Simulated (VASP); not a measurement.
All values below come from r2SCAN meta-GGA, VASP's PBE PAW potentials (set 64) (plane waves; VASP 6.6.1). Each cell was relaxed at this level, without spin-orbit coupling.

Problem. Which of these comes out without a gap?
(A) Li2S, Fm-3m (225)
(B) PbO, P4/nmm (129)
(C) ZnF2, P4_2/mnm (136)
(D) HfC, Fm-3m (225)

Solution. D, HfC, Fm-3m (225). The others have gaps of 1.77 eV (PbO, P4/nmm (129)), 3.86 eV (Li2S, Fm-3m (225)), 4.21 eV (ZnF2, P4_2/mnm (136)).
